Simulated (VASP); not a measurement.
A convergence study with VASP on PbS (rock salt): a few settings are varied, all else stays as given below, so the limit is that of these other settings. The cell's lengths are 1 % over those of the tabulated start and one atom is moved, so it is off equilibrium.

```xyz
2
Lattice="0.0000 2.9997 2.9997 2.9997 0.0000 2.9997 2.9997 2.9997 0.0000" Properties=species:S:1:pos:R:3 pbc="T T T"
Pb     0.0000     0.0000     0.0000
S      3.0603     2.9997     2.9997
```

These are PBE GGA, VASP's PBE PAW potentials (set 64) (plane waves; VASP 6.6.1) values and carry that method's errors. The last row used: 550 eV cut-off, 7×7×7 Γ-centred mesh, Gaussian smearing of 0.050 eV, potentials Pb_d S.

```json
[
 {"setting": "ALGO = Normal, EDIFF = 1E-2", "E (eV/atom)": "-4.3854", "pressure (GPa)": "-0.08", "electronic steps": "8"},
 {"setting": "ALGO = Normal, EDIFF = 1E-3", "E (eV/atom)": "-4.3851", "pressure (GPa)": "0.52", "electronic steps": "9"},
 {"setting": "ALGO = Normal, EDIFF = 1E-4", "E (eV/atom)": "-4.3853", "pressure (GPa)": "0.23", "electronic steps": "11"},
 {"setting": "ALGO = Normal, EDIFF = 1E-5", "E (eV/atom)": "-4.3853", "pressure (GPa)": "0.24", "electronic steps": "11"},
 {"setting": "ALGO = Normal, EDIFF = 1E-6", "E (eV/atom)": "-4.3853", "pressure (GPa)": "0.21", "electronic steps": "13"},
 {"setting": "ALGO = Normal, EDIFF = 1E-7", "E (eV/atom)": "-4.3853", "pressure (GPa)": "0.21", "electronic steps": "13"},
 {"setting": "ALGO = Normal, EDIFF = 1E-8", "E (eV/atom)": "-4.3853", "pressure (GPa)": "0.21", "electronic steps": "15"},
 {"setting": "ALGO = Normal, EDIFF = 1E-9", "E (eV/atom)": "-4.3853", "pressure (GPa)": "0.21", "electronic steps": "18"},
 {"setting": "ALGO = Fast, EDIFF = 1E-2", "E (eV/atom)": "-4.3874", "pressure (GPa)": "-0.41", "electronic steps": "8"},
 {"setting": "ALGO = Fast, EDIFF = 1E-3", "E (eV/atom)": "-4.3852", "pressure (GPa)": "-0.07", "electronic steps": "10"},
 {"setting": "ALGO = Fast, EDIFF = 1E-4", "E (eV/atom)": "-4.3853", "pressure (GPa)": "0.15", "electronic steps": "12"},
 {"setting": "ALGO = Fast, EDIFF = 1E-5", "E (eV/atom)": "-4.3853", "pressure (GPa)": "0.08", "electronic steps": "13"},
 {"setting": "ALGO = Fast, EDIFF = 1E-6", "E (eV/atom)": "-4.3853", "pressure (GPa)": "0.22", "electronic steps": "15"},
 {"setting": "ALGO = Fast, EDIFF = 1E-7", "E (eV/atom)": "-4.3853", "pressure (GPa)": "0.21", "electronic steps": "16"},
 {"setting": "ALGO = Fast, EDIFF = 1E-8", "E (eV/atom)": "-4.3853", "pressure (GPa)": "0.21", "electronic steps": "19"},
 {"setting": "ALGO = Fast, EDIFF = 1E-9", "E (eV/atom)": "-4.3853", "pressure (GPa)": "0.21", "electronic steps": "23"},
 {"setting": "ALGO = All, EDIFF = 1E-2", "E (eV/atom)": "-4.3842", "pressure (GPa)": "-0.55", "electronic steps": "10"},
 {"setting": "ALGO = All, EDIFF = 1E-3", "E (eV/atom)": "-4.3852", "pressure (GPa)": "0.49", "electronic steps": "12"},
 {"setting": "ALGO = All, EDIFF = 1E-4", "E (eV/atom)": "-4.3853", "pressure (GPa)": "0.22", "electronic steps": "13"},
 {"setting": "ALGO = All, EDIFF = 1E-5", "E (eV/atom)": "-4.3853", "pressure (GPa)": "0.28", "electronic steps": "15"},
 {"setting": "ALGO = All, EDIFF = 1E-6", "E (eV/atom)": "-4.3853", "pressure (GPa)": "0.20", "electronic steps": "17"},
 {"setting": "ALGO = All, EDIFF = 1E-7", "E (eV/atom)": "-4.3853", "pressure (GPa)": "0.22", "electronic steps": "20"},
 {"setting": "ALGO = All, EDIFF = 1E-8", "E (eV/atom)": "-4.3853", "pressure (GPa)": "0.21", "electronic steps": "21"},
 {"setting": "ALGO = All, EDIFF = 1E-9", "E (eV/atom)": "-4.3853", "pressure (GPa)": "0.22", "electronic steps": "26"}
]
```

Left out are rungs that failed or repeat a setting and relaxations that didn't move; long series are thinned to 24 rows.

The compound is PbS in the rock salt structure. The cell was not relaxed at this level, it is distorted from the ideal structure.
